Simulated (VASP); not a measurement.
Input:

```
Zr
1.0
    1.61445    -2.79630     0.00000
    1.61445     2.79630     0.00000
    0.00000     0.00000     5.17331
Zr
2
Direct
  0.33333   0.66667   0.25000
  0.66667   0.33333   0.75000
```

Calculation: PBE GGA, VASP's PBE PAW potentials (set 64) (plane waves; VASP). Settings: 480 eV cut-off, 12×12×8 Γ-centred mesh, first-order Methfessel-Paxton smearing of 0.10 eV, potentials Zr_sv.

Each row applies one change to this cell, which was relaxed at other settings and keeps the small stress of the first row; at a fixed cut-off the stress holds a Pulay part, so it need not integrate to ΔE exactly. Stress is in GPa, positive when the cell is compressed.

```
change                                 ΔE (meV/atom)    σxx    σyy    σzz  largest shear component, with its sign (GPa)  largest force (eV/Å)
-------------------------------------  -------------  -----  -----  -----  --------------------------------------------  --------------------
none                                             0.0   0.37   0.37  -0.01                                          0.00                 0.000
uniaxial strain of -4.0 % along y               20.8   2.98   6.79   2.97                                          0.00                 0.073
isotropic strain of +1.5 %                      11.6  -3.52  -3.52  -3.98                                          0.00                 0.000
atom 1 (Zr) moved by -0.050 Å along z            2.2   0.44   0.44   0.15                                          0.00                 0.177
isotropic strain of -0.5 %                       2.2   1.81   1.81   1.44                                          0.00                 0.000
atom 2 (Zr) moved by 0.075 Å along x             1.7   0.36   0.26   0.02                                         -0.46                 0.083
uniaxial strain of -3.0 % along x               12.3   5.23   2.20   2.12                                          0.00                 0.040
```

Failed runs are left out, and for metals the shear rows, which the mesh's noise covers.

The compound is Zr in the hcp structure.
